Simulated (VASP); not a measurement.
# Li27F28 (a cell with a defect) in VASP: single point with PBEsol

Aim: the single point of Li27F28 (a cell with a defect) with PBEsol.

Everything below comes from runs of VASP 6.6.1. Logs are shortened: lines on timing, memory, paths and dates and some standing lists are left out, and cuts for length are marked.

## (1) The cell of the first run

The cell holds a defect, 55 atoms: a = 8.501 Å, b = 8.501 Å, c = 8.501 Å, α = 60.00°, β = 60.00°, γ = 60.00°.

## (2) Single point, PBEsol, collinear spin

Input file INCAR:

```
SYSTEM = Li27F28
ALGO = Normal
EDIFF = 1E-6
ENCUT = 650
GGA = PS
GGA_COMPAT = .FALSE.
ISIF = 2
ISMEAR = -1
ISPIN = 2
ISYM = 0
LASPH = .TRUE.
LCHARG = .FALSE.
LORBIT = 11
LREAL = Auto
LWAVE = .FALSE.
MAGMOM = 0.018 0.018 0.018 0.018 0.018 0.018 0.018 0.018 0.018 0.018 0.018 0.018 0.018 0.018 0.018 0.018 0.018 0.018 0.018 0.018 0.018 0.018 0.018 0.018 0.018 0.018 0.018 0.018 0.018 0.018 0.018 0.018 0.018 0.018 0.018 0.018 0.018 0.018 0.018 0.018 0.018 0.018 0.018 0.018 0.018 0.018 0.018 0.018 0.018 0.018 0.018 0.018 0.018 0.018 0.018
NBANDS = 176
NELECT = 278.0
NELM = 200
PREC = Accurate
SIGMA = 0.05
```

Input file KPOINTS:

```
Automatic mesh
0
Gamma
  1 1 1
  0.25 0.25 0.25
```

Input file POSCAR:

```
Li27F28
1.0
    0.0000000000      6.0113880000      6.0113880000
    6.0113880000      0.0000000000      6.0113880000
    6.0113880000      6.0113880000      0.0000000000
F Li
28 27
Direct
    0.5005990000      0.1659200000      0.1685010000
    0.1665510000      0.4984890000      0.5028830000
    0.5035240000      0.8294800000      0.1682540000
    0.5026020000      0.1664480000      0.8342680000
    0.8256690000      0.5050050000      0.5001440000
    0.4951000000      0.8382280000      0.8359130000
    0.1687410000      0.4956910000      0.1715090000
    0.5017890000      0.1699290000      0.4998340000
    0.8365250000      0.5016920000      0.1638180000
    0.1640710000      0.4971380000      0.8415180000
    0.5008790000      0.8367700000      0.4984800000
    0.8295520000      0.5004380000      0.8365850000
    0.1653510000      0.1708820000      0.4976640000
    0.5020430000      0.5020910000      0.1654920000
    0.8344470000      0.1671280000      0.4977340000
    0.1666840000      0.8371540000      0.4956020000
    0.5050750000      0.4989910000      0.8325250000
    0.8382570000      0.8330870000      0.4986290000
    0.1705700000      0.1622880000      0.1641060000
    0.8380880000      0.1631520000      0.1628440000
    0.1641190000      0.8374480000      0.1666020000
    0.1677300000      0.1677050000      0.8322290000
    0.5005900000      0.4977280000      0.4982220000
    0.8320130000      0.8346480000      0.1655400000
    0.8310080000      0.1675640000      0.8371390000
    0.1681650000      0.8300630000      0.8387210000
    0.8334970000      0.8361760000      0.8349380000
    0.4168060000      0.4134880000      0.4201120000
    0.0017500000      0.9983130000      0.9987100000
    0.6656400000      0.9995820000      0.9977160000
    0.9983920000      0.6648220000      0.9975060000
    0.0006520000      0.9987170000      0.6694970000
    0.3353040000      0.3344310000      0.3321010000
    0.6700250000      0.6670420000      0.9990590000
    0.6684300000      0.0038660000      0.6639780000
    0.9976180000      0.6635680000      0.6686840000
    0.6691220000      0.6638630000      0.6679050000
    0.9989230000      0.0025200000      0.3318500000
    0.3298930000      0.3394820000      0.9982100000
    0.6689890000      0.9980820000      0.3345200000
    0.9964230000      0.6697640000      0.3323440000
    0.3323790000      0.3314430000      0.6718830000
    0.6654840000      0.6662730000      0.3300120000
    0.0017920000      0.3332280000      0.9973740000
    0.3365290000      0.0005270000      0.3344300000
    0.6704200000      0.3331540000      0.9955220000
    0.9988890000      0.3328890000      0.6682070000
    0.3359250000      0.6661820000      0.3316350000
    0.6640110000      0.3392990000      0.6667730000
    0.3326180000      0.0030050000      0.0003900000
    0.9962470000      0.3354010000      0.3338860000
    0.3309790000      0.6673570000      0.0010800000
    0.3333780000      0.9996370000      0.6664130000
    0.6615790000      0.3348330000      0.3336380000
    0.3320360000      0.6687040000      0.6633640000
```

Potentials or basis: VASP PAW PBE potentials, release 64 (F, Li_sv).

The run is started by

```sh
$ cat potpaw_PBE.64/F/POTCAR potpaw_PBE.64/Li_sv/POTCAR > POTCAR
$ mpirun -np 1 vasp_std > vasp.out
```

OUTCAR:

```text
SYSTEM = Li27F28
   EDIFF = 1E-6
   ENCUT = 650
   GGA = PS
   ISIF = 2
   ISMEAR = -1
   ISPIN = 2
   ISYM = 0
   LASPH = .TRUE.
   LORBIT = 11
   LREAL = Auto
   NELECT = 278.0
   NELM = 200
   PREC = Accurate

 ion  position               nearest neighbor table
   1  0.501  0.166  0.169-  45 1.98  33 2.00  40 2.01  46 2.03  30 2.03  39 2.05
   2  0.167  0.498  0.503-  28 1.74  36 1.99  47 2.00  42 2.01  33 2.01  48 2.03  41 2.05
   3  0.504  0.829  0.168-  43 1.95  48 1.99  34 1.99  30 2.00  45 2.03  50 2.04
   4  0.503  0.166  0.834-  30 1.96  42 2.00  35 2.00  50 2.00  49 2.01  39 2.03
   5  0.826  0.505  0.500-  37 1.96  49 1.97  43 1.99  41 2.02  51 2.02  47 2.05
   6  0.495  0.838  0.836-  50 1.98  53 1.99  52 2.01  34 2.03  35 2.04  37 2.06
   7  0.169  0.496  0.172-  33 1.97  39 1.98  51 2.00  52 2.01  41 2.01  31 2.07
   8  0.502  0.170  0.500-  28 1.69  54 1.95  35 1.99  42 2.01  33 2.01  40 2.03  53 2.04
   9  0.837  0.502  0.164-  31 1.95  51 1.98  43 1.99  34 1.99  44 2.01  54 2.06
  10  0.164  0.497  0.842-  39 1.94  31 1.95  44 1.96  42 2.02  36 2.04  55 2.04
  11  0.501  0.837  0.498-  45 1.97  40 1.98  53 1.99  55 2.03  37 2.03  43 2.04
  12  0.830  0.500  0.837-  46 1.96  37 1.98  34 1.98  36 1.99  44 2.00  47 2.02
  13  0.165  0.171  0.498-  47 2.00  51 2.00  33 2.01  45 2.01  53 2.02  32 2.03
  14  0.502  0.502  0.165-  28 1.77  54 1.97  48 1.99  34 2.00  33 2.01  52 2.02  46 2.04
  15  0.834  0.167  0.498-  35 1.98  51 1.98  38 1.99  54 2.03  32 2.03  49 2.05
  16  0.167  0.837  0.496-  38 1.99  55 2.00  45 2.00  48 2.01  32 2.02  36 2.06
  17  0.505  0.499  0.833-  49 1.96  46 1.97  37 1.98  39 2.01  52 2.03  55 2.06
  18  0.838  0.833  0.499-  36 1.98  41 1.98  38 1.98  40 2.00  35 2.02  37 2.03
  19  0.171  0.162  0.164-  50 1.94  38 1.99  44 2.02  45 2.02  39 2.02  51 2.06
  20  0.838  0.163  0.163-  29 1.98  38 1.98  44 2.01  40 2.01  46 2.01  54 2.06
  21  0.164  0.837  0.167-  38 1.99  29 1.99  50 2.01  41 2.02  52 2.02  48 2.03
  22  0.168  0.168  0.832-  42 1.97  44 1.99  47 2.00  50 2.00  53 2.01  29 2.02
  23  0.501  0.498  0.498-  28 1.71  54 1.97  48 1.99  49 2.00  43 2.00  42 2.01  55 2.02
  24  0.832  0.835  0.166-  41 1.99  40 2.00  29 2.00  30 2.01  43 2.01  31 2.03
  25  0.831  0.168  0.837-  46 1.95  29 2.00  47 2.00  30 2.00  32 2.02  49 2.03
  26  0.168  0.830  0.839-  52 1.95  29 1.97  53 2.01  31 2.02  32 2.02  55 2.03
  27  0.833  0.836  0.835-  30 1.96  31 1.97  32 1.98  34 2.00  35 2.02  36 2.04
  28  0.417  0.413  0.420-   8 1.69  54 1.70  23 1.71  33 1.73   2 1.74  42 1.75  48 1.75  14 1.77

  29  0.002  0.998  0.999-  26 1.97  20 1.98  21 1.99  25 2.00  24 2.00  22 2.02
  30  0.666  1.000  0.998-  27 1.96   4 1.96   3 2.00  25 2.00  24 2.01   1 2.03
  31  0.998  0.665  0.998-  10 1.95   9 1.95  27 1.97  26 2.02  24 2.03   7 2.07
  32  0.001  0.999  0.669-  27 1.98  16 2.02  25 2.02  26 2.02  13 2.03  15 2.03
  33  0.335  0.334  0.332-  28 1.73   7 1.97   1 2.00  13 2.01   8 2.01  14 2.01   2 2.01
  34  0.670  0.667  0.999-  12 1.98   9 1.99   3 1.99  27 2.00  14 2.00   6 2.03
  35  0.668  0.004  0.664-  15 1.98   8 1.99   4 2.00  27 2.02  18 2.02   6 2.04
  36  0.998  0.664  0.669-  18 1.98   2 1.99  12 1.99  27 2.04  10 2.04  16 2.06
  37  0.669  0.664  0.668-   5 1.96  17 1.98  12 1.98  11 2.03  18 2.03   6 2.06
  38  0.999  0.003  0.332-  20 1.98  18 1.98  21 1.99  15 1.99  16 1.99  19 1.99
  39  0.330  0.339  0.998-  10 1.94   7 1.98  17 2.01  19 2.02   4 2.03   1 2.05
  40  0.669  0.998  0.335-  11 1.98  24 2.00  18 2.00  20 2.01   1 2.01   8 2.03
  41  0.996  0.670  0.332-  18 1.98  24 1.99   7 2.01  21 2.02   5 2.02   2 2.05
  42  0.332  0.331  0.672-  28 1.75  22 1.97   4 2.00   8 2.01  23 2.01   2 2.01  10 2.02
  43  0.665  0.666  0.330-   3 1.95   5 1.99   9 1.99  23 2.00  24 2.01  11 2.04
  44  0.002  0.333  0.997-  10 1.96  22 1.99  12 2.00  20 2.01   9 2.01  19 2.02
  45  0.337  0.001  0.334-  11 1.97   1 1.98  16 2.00  13 2.01  19 2.02   3 2.03
  46  0.670  0.333  0.996-  25 1.95  12 1.96  17 1.97  20 2.01   1 2.03  14 2.04
  47  0.999  0.333  0.668-  13 2.00  22 2.00  25 2.00   2 2.00  12 2.02   5 2.05
  48  0.336  0.666  0.332-  28 1.75  14 1.99   3 1.99  23 1.99  16 2.01  21 2.03   2 2.03
  49  0.664  0.339  0.667-  17 1.96   5 1.97  23 2.00   4 2.01  25 2.03  15 2.05
  50  0.333  0.003  0.000-  19 1.94   6 1.98  22 2.00   4 2.00  21 2.01   3 2.04
  51  0.996  0.335  0.334-   9 1.98  15 1.98  13 2.00   7 2.00   5 2.02  19 2.06
  52  0.331  0.667  0.001-  26 1.95   7 2.01   6 2.01  14 2.02  21 2.02  17 2.03
  53  0.333  1.000  0.666-  11 1.99   6 1.99  22 2.01  26 2.01  13 2.02   8 2.04
  54  0.662  0.335  0.334-  28 1.70   8 1.95  23 1.97  14 1.97  15 2.03   9 2.06  20 2.06
  55  0.332  0.669  0.663-  16 2.00  23 2.02  26 2.03  11 2.03  10 2.04  17 2.06

IMPORTANT INFORMATION: All symmetrisations will be switched off!
NOSYMM: (Re-)initialisation of all symmetry stuff for point group C_1.

----------------------------------------------------------------------------------------

                                     Primitive cell

  volume of cell :     434.4645

  direct lattice vectors                    reciprocal lattice vectors
     0.000000000  6.011388000  6.011388000    -0.083175466  0.083175466  0.083175466
     6.011388000  0.000000000  6.011388000     0.083175466 -0.083175466  0.083175466
     6.011388000  6.011388000  0.000000000     0.083175466  0.083175466 -0.083175466

  length of vectors
[... 185 lines left out ...]
   IMIX   =      4    mixing-type and parameters
     AMIX     =   0.40;   BMIX     =  1.00
     AMIX_MAG =   1.60;   BMIX_MAG =  1.00
  volume/ion in A,a.u.               =       7.90        53.31
  Fermi-wavevector in a.u.,A,eV,Ry     =   1.410712  2.665859 27.077065  1.990108
  Thomas-Fermi vector in A             =   2.532638
   LORBIT       =     11    0 simple, 1 ext, 2 COOP (PROOUT), +10 PAW based schemes
   GGA     = PS    functional components
   LHFCALC =     F    Hartree Fock is set to
   AEXX    =    0.0000 exact exchange contribution
   IVDW    =     0    specifies the selected vdW correction
   LEPSILON=     F    determine dielectric tensor
   LRPA    =     F    only Hartree local field effects (RPA)
 spin polarized calculation
  energy-cutoff  :      650.00
  volume of cell :      434.46
 maximum number of plane-waves:     16352
 NGX is ok and might be reduce to    70
   NGX = 35   NGY = 35   NGZ = 35

 number of electron     278.0000012 magnetization       0.0000678

 number of electron     278.0000012 magnetization      -0.0002056

 Free energy of the ion-electron system (eV)
  ---------------------------------------------------
  ext. energy  EPLUGINS =         0.00000000
  ---------------------------------------------------
  free energy    TOTEN  =      -256.16390560 eV

  energy without entropy =     -256.16390560  energy(sigma->0) =     -256.16390560

 E-fermi :   6.1876     XC(G=0): -10.4076

 val. band max:        4.9571192043   @ k =   0.0000   0.0000  -0.2500
 cond. band min:       8.2260841668   @ k =   0.2500   0.2500   0.2500
 fundamental gap:      3.2689649625
 Fermi energy:         6.1876326920

 spin component 1

 k-point     1 :       0.2500    0.2500    0.2500
  band No.  band energies     occupation
      1     -41.6166      1.00000
      2     -41.5284      1.00000
      3     -41.4027      1.00000
      4     -41.3908      1.00000
      5     -41.3809      1.00000
      6     -41.3719      1.00000
[... 605 lines left out ...]
    150      11.0721      0.00000
    151      11.2326      0.00000
 Fermi energy:         6.1876326920

 spin component 2

 k-point     1 :       0.2500    0.2500    0.2500
  band No.  band energies     occupation
      1     -41.6166      1.00000
      2     -41.5284      1.00000
      3     -41.4027      1.00000
      4     -41.3908      1.00000
      5     -41.3809      1.00000
      6     -41.3718      1.00000
[... 605 lines left out ...]
    150      11.0720      0.00000
    151      11.2326      0.00000
 [bands above 151 left out]

------------------------ aborting loop because EDIFF is reached ----------------------------------------

  FORCE on cell =-STRESS in cart. coord.  units (eV):
  Direction    XX          YY          ZZ          XY          YZ          ZX
  --------------------------------------------------------------------------------------
  -------------------------------------------------------------------------------------
  Total       29.8489745     30.1140105     30.1114161     -1.4394887      0.3047073      1.6473544
  in kB      110.0742466    111.0516216    111.0420540     -5.3084113      1.1236710      6.0749589
  external PRESSURE =     110.7226407 kB  Pullay stress =       0.0000000 kB

 VOLUME and BASIS-vectors are now :
 -----------------------------------------------------------------------------
  energy-cutoff  :      650.00
  volume of cell :      434.46
      direct lattice vectors                 reciprocal lattice vectors
     0.000000000  6.011388000  6.011388000    -0.083175466  0.083175466  0.083175466
     6.011388000  0.000000000  6.011388000     0.083175466 -0.083175466  0.083175466
     6.011388000  6.011388000  0.000000000     0.083175466  0.083175466 -0.083175466

 POSITION                                       TOTAL-FORCE (eV/Angst)
 -----------------------------------------------------------------------------------
      2.01033      4.02222      4.00670        -0.282505     -0.154113     -0.047346
      6.01964      4.02423      3.99781         6.060083     -5.947894     -5.909996
      5.99777      4.03832      8.01320         0.121687     -0.190760      0.318244
      6.01569      8.03644      4.02192         0.133502      0.165513     -0.072726
      6.04234      7.96998      7.99920        -0.166934      0.209405      0.100429
     10.06391      8.00124      8.01515        -0.138012      0.101937      0.057805
[... 47 lines left out ...]
      4.01844      5.98264      5.98982         0.033004     -0.079597     -0.069316
      8.00758      5.98374      6.01584        -0.454506      0.084204      0.087125
 -----------------------------------------------------------------------------------
    total drift:                                0.017481      0.025151     -0.004926

  FREE ENERGIE OF THE ION-ELECTRON SYSTEM (eV)
  ---------------------------------------------------
  free  energy   TOTEN  =      -256.1639055952 eV

  energy  without entropy=     -256.1639055952  energy(sigma->0) =     -256.16390560

 total charge

# of ion       s       p       d       tot
------------------------------------------
    1        1.721   4.405   0.000   6.126
    2        1.745   4.398   0.000   6.143
    3        1.722   4.410   0.000   6.131
    4        1.721   4.409   0.000   6.130
    5        1.722   4.407   0.000   6.129
    6        1.722   4.403   0.000   6.125
[... 47 lines left out ...]
   54        2.028   0.084   0.000   2.112
   55        2.018   0.055   0.000   2.073
--------------------------------------------------
tot        102.909 125.221   0.000 228.130

 magnetization (x)

# of ion       s       p       d       tot
------------------------------------------
    1        0.000   0.000   0.000   0.000
    2        0.000   0.000   0.000   0.000
    3        0.000   0.000   0.000   0.000
    4        0.000   0.000   0.000   0.000
    5        0.000   0.000   0.000   0.000
    6        0.000   0.000   0.000   0.000
[... 47 lines left out ...]
   54       -0.000  -0.000   0.000  -0.000
   55        0.000  -0.000   0.000  -0.000
--------------------------------------------------
tot         -0.000   0.000   0.000   0.000
```

Wall time 42 min (1 thread of Intel Xeon Platinum 8259CL at 2.50GHz (Skylake/Cascade Lake), shared host); peak memory 1.3 GiB.

What came out:

- Free energy: -256.1639 eV
- Largest force: 12.097 eV/Å
- Net moment: 0.00 μB per cell
- Valence electrons inside the program's atomic spheres: F 6.13, 6.14, 6.12, 6.15, 6.38 (each value once); Li 2.08, 2.07, 2.11, 2.10 (each value once)

Forces on the atoms (eV/Å):
```
F   -0.283 -0.154 -0.047
F    6.060 -5.948 -5.910
F    0.122 -0.191  0.318
F    0.134  0.166 -0.073
F   -0.167  0.209  0.100
F   -0.138  0.102  0.058
F   -0.069 -0.492 -0.009
F   -7.059  7.047 -6.845
F   -0.116  0.089  0.149
F    0.124 -0.115  0.149
F    0.016 -0.030 -0.188
F   -0.087  0.085  0.205
F   -0.057  0.054 -0.456
F   -5.289 -5.348  5.434
F    0.014  0.318  0.121
F    0.361  0.218 -0.032
F    0.109 -0.195 -0.174
F    0.093 -0.026 -0.124
F    0.211 -0.053  0.103
F   -0.044  0.027  0.109
F   -0.089 -0.174 -0.002
F    0.091  0.004 -0.294
F    6.646  6.438  6.618
F   -0.132  0.045  0.036
F   -0.286 -0.001  0.089
F   -0.107 -0.300 -0.034
F   -0.164  0.021  0.029
F    0.128 -2.314  0.466
Li   0.173  0.098  0.024
Li   0.224  0.040 -0.026
Li   0.144  0.186  0.000
Li  -0.078 -0.186  0.119
Li   0.200  0.205  0.160
Li   0.062 -0.129 -0.560
Li  -0.025 -0.488 -0.093
Li  -0.484 -0.089  0.136
Li   0.111 -0.137  0.040
Li  -0.062  0.044 -0.062
Li  -0.047  0.268  0.014
Li   0.449 -0.068  0.027
Li  -0.017  0.514  0.021
Li  -0.388 -0.339  0.304
Li   0.107  0.086 -0.383
Li   0.024  0.000 -0.165
Li  -0.031 -0.041  0.014
Li   0.555  0.068 -0.139
Li  -0.050 -0.037  0.515
Li  -0.255  0.181 -0.329
Li  -0.115 -0.423 -0.047
Li  -0.168  0.041 -0.077
Li   0.023  0.079  0.024
Li   0.020  0.556  0.106
Li   0.027  0.083  0.562
Li   0.033 -0.080 -0.069
Li  -0.455  0.084  0.087
```

Caveat: the k points lie up to 0.91 Å⁻¹ apart; the cell carries a net charge on a neutralising background, which shifts energy and pressure; the cell is charged against a uniform background, so pressure and absolute levels hang on convention; the PAW data sets were made with another functional, which shifts forces and pressure a little.
